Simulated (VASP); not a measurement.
Input:

```xyz
4
Lattice="3.7600 0.0000 0.0000 0.0000 3.7600 0.0000 0.0000 0.0000 3.7600" Properties=species:S:1:pos:R:3 pbc="T T T"
Cu     0.0000     1.8800     1.8800
Cu     1.8800     0.0000     1.8800
Cu     1.8800     1.8800     0.0000
Au     0.0000     0.0000     0.0000
```

Calculation: PBE GGA with D3 dispersion (Becke-Johnson damping), VASP's PBE PAW potentials (set 64) (plane waves; VASP 6.6.1). Settings: 520 eV cut-off, 8×8×8 Γ-centred mesh, first-order Methfessel-Paxton smearing of 0.10 eV, potentials Cu Au.

Problem. Give the stress tensor in GPa (positive for a compressed cell).

Solution. 
```
-4.36   0.00   0.00
 0.00  -4.36   0.00
 0.00   0.00  -4.36
```
The pressure is its mean diagonal, -4.36 GPa.

The compound is Cu3Au in the L1_2 structure. This cell is one point of a volume scan, at 1.03 of the reference volume.
